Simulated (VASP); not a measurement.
Magnetocrystalline anisotropy of MnSb (space group P6_3/mmc) from spin-orbit runs on the fixed collinear density, with SAXIS along Cartesian [0 0 1] and [1 0 0].

Input:

```
CELL_PARAMETERS angstrom
      4.08012     0.00000     0.00000
     -2.04006     3.53349     0.00000
      0.00000     0.00000     5.59577
ATOMIC_POSITIONS crystal
  Mn 0.00000 0.00000 0.00000
  Mn 0.00000 0.00000 0.50000
  Sb 0.66667 0.33333 0.75000
  Sb 0.33333 0.66667 0.25000
```

Level of theory: PBE GGA with spin-orbit coupling, VASP's PBE PAW potentials (set 64) (plane waves; VASP). Numerical set-up: 400 eV cut-off, 10×10×6 Γ-centred mesh, tetrahedra with Blöchl corrections, potentials Mn_pv Sb.

Such energies are good to about 0.2 meV per cell.

Problem. Which of the two axes is easier, and by how much?

Solution. [1 0 0] is easier, by 0.4 meV per cell.

The structure comes from a computed database's MnSb entry (P6_3/mmc); how it stands against other phases isn't given here. It was relaxed first, which changed the volume by -7 %.
